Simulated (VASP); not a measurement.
Method: HSE06 screened hybrid, VASP's PBE PAW potentials (set 64) (plane waves; VASP).

VASP input:

### INCAR
```
! general
SYSTEM    =  NSi64
PREC      =  Normal
ENCUT     =  400   ! plane-wave cut-off (eV)
LREAL     =  Auto   ! projection in real space or not
LASPH     =  .TRUE.
ISYM      =  0
NELECT    =  263.0

! electronic loop
EDIFF     =  1E-5
NELM      =  50   ! most electronic steps
NELMIN    =  4
ALGO      =  Normal

! smearing
ISMEAR    =  0   ! Gaussian
SIGMA     =  0.05   ! width (eV)

! functional
GGA       =  PE
LHFCALC   =  .TRUE.
AEXX      =  0.25
HFSCREEN  =  0.2   ! 1/Angstrom
PRECFOCK  =  Fast

! spin
ISPIN     =  2
MAGMOM    =  65*0.0154
NUPDOWN   =  1

! ions
ISIF      =  0

! output
LWAVE     =  .FALSE.
LCHARG    =  .FALSE.
LORBIT    =  10
```

File KPOINTS:
```
Automatic mesh
0
G
 1 1 1
```

**POSCAR**
```
NSi64
1
   10.9370747000     0.0000000000     0.0000000000
    0.0000000000    10.9370747000     0.0000000000
    0.0000000000     0.0000000000    10.9370747000
Si N
64 1
Direct
  0.5020727030   0.0016741521   0.0017640267
  0.6182027582   0.1317641179   0.1320286042
  0.7480290751   0.2484319028   0.0015286416
  0.8748610443   0.3750359877   0.1211138374
  0.7479460714   0.0018333392   0.2475709733
  0.8738059124   0.1223495467   0.3743126339
  0.9995996077   0.9995291879   0.9992707508
  0.1249939780   0.1249840970   0.1255287294
  0.2489528587   0.2489343228   0.9978570957
  0.3749468713   0.3748998092   0.1179724691
  0.5007728108   0.5007533422   0.9974781255
  0.6249976979   0.6250263466   0.1249844349
  0.7507278299   0.7506404919   0.9989922087
  0.8749146259   0.8749601737   0.1264700876
  0.2487241233   0.9952552019   0.2480727555
  0.3746935145   0.1136203815   0.3740827503
  0.4834321488   0.2661694711   0.2679123635
  0.6352328063   0.3754422444   0.3739519711
  0.7542003594   0.5012587086   0.2479819807
  0.8755611293   0.6276838884   0.3742415409
  0.5008113759   0.9960069372   0.5009530651
  0.6238033364   0.1256711126   0.6241280580
  0.7529975920   0.2492281663   0.5007683780
  0.8743384319   0.3751441637   0.6277056229
  0.7499351026   0.9999443895   0.7492599344
  0.8743333228   0.1258248474   0.8750585658
  0.0017650441   0.5020376534   0.0017719304
  0.1318969415   0.6180178632   0.1320798633
  0.2484767984   0.7479571932   0.0015790002
  0.3750900061   0.8748597477   0.1211362490
  0.9951996900   0.2485541265   0.2479792118
  0.1134146033   0.3745175029   0.3740639238
  0.2666668521   0.4828756321   0.2685311037
  0.3754576458   0.6353924461   0.3738433414
  0.5013418245   0.7542656741   0.2479799849
  0.6277373561   0.8754904214   0.3742261294
  0.0015976104   0.0015418855   0.4991302381
  0.1277011167   0.1277303603   0.6222248117
  0.2763117675   0.2763326469   0.4737572859
  0.3748779801   0.3747599286   0.6392598247
  0.4751814530   0.4752830015   0.4758966988
  0.6200971022   0.6201211986   0.6195531619
  0.7482311938   0.7481622168   0.4995222872
  0.8748728805   0.8747433954   0.6234650262
  0.2492752238   0.0012194187   0.7489059400
  0.3748026804   0.1217653513   0.8765845242
  0.5015581811   0.2481252223   0.7553918093
  0.6281198102   0.3753577547   0.8758674177
  0.7479308711   0.5017790318   0.7483876155
  0.8752535414   0.6237653487   0.8748440055
  0.0018930529   0.7479298962   0.2475043403
  0.1224834193   0.8737397346   0.3743911358
  0.9960766847   0.5007677206   0.5010020536
  0.1256951454   0.6237260905   0.6241260068
  0.2492633282   0.7529096873   0.5008668556
  0.3751631940   0.8742934909   0.6277253214
  0.0012456062   0.2492850530   0.7489606168
  0.1218986629   0.3748027962   0.8765040014
  0.2482058637   0.5015375171   0.7552736497
  0.3753942375   0.6280697203   0.8758296476
  0.5018240314   0.7479101192   0.7484025174
  0.6238742004   0.8751623060   0.8748161847
  0.9999552505   0.7498201700   0.7492948310
  0.1258490062   0.8742088615   0.8750472196
  0.3744160550   0.3750924849   0.3790076287
```

POTCAR, in this order: Si N (PBE.64 set). Program: vasp_gam. Read from the step before: WAVECAR.

The run wrote:

File OSZICAR:
```
       N       E                     dE             d eps       ncg     rms          rms(c)
DAV:   1    -0.391087546512E+03   -0.39109E+03   -0.13238E+01   660   0.809E+00    0.193E+01
DAV:   2    -0.391217856012E+03   -0.13031E+00   -0.49438E-01   717   0.141E+00    0.126E+01
DAV:   3    -0.391199784288E+03    0.18072E-01   -0.47104E-02   756   0.523E-01    0.757E+00
DAV:   4    -0.391196500842E+03    0.32834E-02   -0.45648E-02   702   0.369E-01    0.445E+00
DAV:   5    -0.391193637056E+03    0.28638E-02   -0.31633E-03   729   0.147E-01    0.259E+00
DAV:   6    -0.391192791418E+03    0.84564E-03   -0.53183E-03   711   0.127E-01    0.148E+00
DAV:   7    -0.391192639240E+03    0.15218E-03   -0.91634E-04   702   0.598E-02    0.856E-01
DAV:   8    -0.391192481270E+03    0.15797E-03   -0.33044E-04   900   0.417E-02    0.492E-01
DAV:   9    -0.391192492779E+03   -0.11509E-04   -0.31305E-04   675   0.270E-02    0.269E-01
DAV:  10    -0.391192478858E+03    0.13921E-04   -0.17649E-05   489   0.131E-02    0.156E-01
DAV:  11    -0.391192481695E+03   -0.28376E-05   -0.52924E-05   561   0.119E-02
   1 F= -.39119248E+03 E0= -.39119248E+03  d E =-.437606E-11  mag=     1.0000
```

File OUTCAR:
```
------------------------ aborting loop because EDIFF is reached ----------------------------------------
  volume of cell :     1308.29
      direct lattice vectors                 reciprocal lattice vectors
    10.937074700  0.000000000  0.000000000     0.091432127  0.000000000  0.000000000
     0.000000000 10.937074700  0.000000000     0.000000000  0.091432127  0.000000000
     0.000000000  0.000000000 10.937074700     0.000000000  0.000000000  0.091432127
 POSITION                                       TOTAL-FORCE (eV/Angst)
 -----------------------------------------------------------------------------------
      5.49121      0.01831      0.01929         0.022128      0.002575      0.028428
      6.76133      1.44111      1.44401        -0.021157      0.012159     -0.024954
      8.18125      2.71712      0.01672        -0.011759     -0.017601      0.031615
      9.56842      4.10180      1.32463         0.001512      0.007846      0.019065
      8.18034      0.02005      2.70770        -0.012689      0.001796      0.004016
      9.55688      1.33815      4.09389         0.007540      0.042432     -0.001812
     10.93270     10.93193     10.92910         0.012058      0.013897      0.040061
      1.36707      1.36696      1.37292        -0.014999     -0.026995     -0.035977
      2.72282      2.72261     10.91364         0.026409      0.019975      0.005761
      4.10082      4.10031      1.29027         0.010518      0.010353      0.013078
      5.47699      5.47678     10.90949        -0.011561     -0.013914      0.003689
      6.83565      6.83596      1.36696         0.022818      0.016407     -0.027534
      8.21077      8.20981     10.92605        -0.025323     -0.021296      0.035960
      9.56901      9.56950      1.38321         0.004064     -0.004897     -0.029090
      2.72031     10.88518      2.71319        -0.006751     -0.005143      0.018289
      4.09805      1.24267      4.09137         0.032308      0.015360     -0.030267
      5.28733      2.91112      2.93018        -0.047630      0.065652      0.035918
      6.94759      4.10624      4.08994        -0.083605     -0.001038     -0.029903
      8.24875      5.48230      2.71220        -0.004075     -0.006315      0.021334
      9.57608      6.86503      4.09311        -0.006266     -0.024334     -0.007201
      5.47741     10.89340      5.47896        -0.012831      0.006161     -0.001445
      6.82258      1.37447      6.82614         0.032692     -0.011228      0.030340
      8.23559      2.72583      5.47694        -0.004529      0.007417      0.008183
      9.56270      4.10298      6.86526        -0.006615     -0.003180     -0.036824
      8.20210     10.93647      8.19471        -0.015030      0.009216      0.003512
      9.56265      1.37616      9.57058        -0.005406     -0.047053     -0.012610
      0.01930      5.49082      0.01938         0.002472      0.019564      0.027928
      1.44257      6.75931      1.44457         0.014014     -0.015592     -0.015322
      2.71761      8.18046      0.01727        -0.021399     -0.014335      0.028880
      4.10239      9.56841      1.32488         0.005484      0.001778      0.020162
     10.88457      2.71846      2.71217        -0.006478      0.003408      0.023093
      1.24042      4.09613      4.09117         0.018078      0.032786     -0.031969
      2.91656      5.28125      2.93694         0.071403     -0.062640      0.043300
      4.10641      6.94933      4.08875         0.006640     -0.080958     -0.021758
      5.48321      8.24946      2.71218        -0.012317     -0.005755      0.017888
      6.86561      9.57530      4.09294        -0.022522     -0.003922     -0.000174
      0.01747      0.01686      5.45902         0.009483      0.008472      0.000530
      1.39668      1.39700      6.80532        -0.096138     -0.099231      0.083601
      3.02204      3.02227      5.18152         0.283957      0.287006     -0.271060
      4.10007      4.09878      6.99163         0.033614      0.029659     -0.046884
      5.19710      5.19821      5.20492        -0.083916     -0.083236     -0.052368
      6.78205      6.78231      6.77610        -0.041157     -0.047872     -0.043987
      8.18346      8.18271      5.46331         0.005737      0.003968      0.092329
      9.56855      9.56713      6.81888        -0.004605      0.003534     -0.001839
      2.72634      0.01334      8.19084         0.047610     -0.005712      0.005993
      4.09924      1.33176      9.58727         0.012850      0.062556     -0.026950
      5.48558      2.71376      8.26178        -0.014023      0.007858      0.005185
      6.86979      4.10532      9.57943        -0.048634     -0.004922     -0.030510
      8.18018      5.48799      8.18517         0.015535      0.041215      0.028137
      9.57271      6.82217      9.56823        -0.002695     -0.031124     -0.013624
      0.02070      8.18017      2.70697         0.003143     -0.013717      0.004273
      1.33961      9.55616      4.09474         0.038647      0.011595     -0.010436
     10.89417      5.47693      5.47950        -0.000563     -0.015738     -0.008155
      1.37474      6.82174      6.82611        -0.010446      0.036030      0.031770
      2.72621      8.23463      5.47802         0.008351     -0.001199      0.000800
      4.10319      9.56221      6.86548        -0.001731     -0.001220     -0.038126
      0.01362      2.72645      8.19144        -0.005408      0.047766     -0.001197
      1.33321      4.09925      9.58639         0.055477      0.014311     -0.020799
      2.71465      5.48535      8.26048         0.009389     -0.018054      0.009550
      4.10571      6.86925      9.57901        -0.006631     -0.045656     -0.026129
      5.48849      8.17995      8.18533         0.039268      0.017600      0.027798
      6.82336      9.57172      9.56793        -0.025452      0.005188     -0.011729
     10.93659      8.20084      8.19509         0.014720     -0.013728      0.001611
      1.37642      9.56129      9.57046        -0.038093     -0.000510     -0.009997
      4.09502      4.10241      4.14523        -0.135489     -0.117423      0.168552
 -----------------------------------------------------------------------------------
    total drift:                               -0.011232     -0.006777      0.034815
  FREE ENERGIE OF THE ION-ELECTRON SYSTEM (eV)
  ---------------------------------------------------
  free  energy   TOTEN  =      -391.1924816954 eV

  energy  without entropy=     -391.1924816954  energy(sigma->0) =     -391.19248170

  exchange ACFDT corr.  =         0.00000000  see jH, gK, PRB 81, 115126

 total charge

# of ion       s       p       d       tot
------------------------------------------
    1        0.750   0.971   0.000   1.721
    2        0.773   0.938   0.000   1.712
    3        0.751   0.969   0.000   1.720
    4        0.751   0.977   0.000   1.728
    5        0.750   0.971   0.000   1.721
    6        0.751   0.976   0.000   1.727
    7        0.751   0.964   0.000   1.715
    8        0.750   0.965   0.000   1.715
    9        0.753   0.973   0.000   1.726
   10        0.772   0.973   0.000   1.745
   11        0.753   0.972   0.000   1.726
   12        0.750   0.964   0.000   1.714
   13        0.750   0.965   0.000   1.716
   14        0.750   0.964   0.000   1.714
   15        0.753   0.976   0.000   1.730
   16        0.773   0.975   0.000   1.748
   17        0.739   0.904   0.000   1.643
   18        0.773   0.977   0.000   1.749
   19        0.754   0.975   0.000   1.729
   20        0.751   0.975   0.000   1.726
   21        0.752   0.975   0.000   1.728
   22        0.749   0.965   0.000   1.714
   23        0.752   0.974   0.000   1.726
...
```
(Selected blocks of OUTCAR.)

OUTCAR:
```
 val. band max:        5.7893595979   @ k =   0.0000   0.0000   0.0000

 cond. band min:       6.3024748302   @ k =   0.0000   0.0000   0.0000


 Fermi energy:         5.9124338055

 spin component 1

 k-point     1 :       0.0000    0.0000    0.0000
  band No.  band energies     occupation
      1     -11.9901      1.00000
      2      -7.7849      1.00000
      3      -6.7467      1.00000
      4      -6.7458      1.00000
      5      -6.6706      1.00000
      6      -6.6520      1.00000
      7      -6.6449      1.00000
      8      -6.3715      1.00000
      9      -5.7584      1.00000
     10      -5.7195      1.00000
     11      -5.7075      1.00000
     12      -5.7052      1.00000
     13      -5.7024      1.00000
     14      -5.6968      1.00000
     15      -5.6892      1.00000
     16      -5.6813      1.00000
     17      -5.5404      1.00000
     18      -5.4769      1.00000
     19      -5.4690      1.00000
     20      -5.4075      1.00000
     21      -5.3906      1.00000
     22      -5.3873      1.00000
     23      -5.3213      1.00000
     24      -4.4785      1.00000
     25      -3.6680      1.00000
     26      -3.5479      1.00000
     27      -3.5110      1.00000
     28      -3.3562      1.00000
     29      -3.3519      1.00000
     30      -3.2916      1.00000
     31      -3.2825      1.00000
     32      -3.2758      1.00000
     33      -3.2211      1.00000
     34      -3.2009      1.00000
     35      -3.1829      1.00000
     36      -3.1797      1.00000
     37      -3.1706      1.00000
     38      -3.1585      1.00000
     39      -3.1530      1.00000
     40      -3.0077      1.00000
     41      -2.9883      1.00000
     42      -2.9689      1.00000
     43      -2.2471      1.00000
     44      -2.2336      1.00000
     45      -2.2249      1.00000
     46      -2.0246      1.00000
     47      -1.0649      1.00000
     48      -0.9833      1.00000
     49      -0.9546      1.00000
...
```

The cell is charged, with a uniform compensating background. The supercell is sampled at Γ alone, which is coarse: total energies, pressure and levels can be off, energies of defects by several tenths of an eV.

The cell is a supercell with a defect, built from Si (diamond): N_i, charge -2. The nitrogen sits near the tetrahedral site, not in the split interstitial (N and Si sharing one lattice site) that is the known stable form of the neutral defect, so the energy and levels are those of this configuration only. The cell's shape comes from a PBE relaxation.
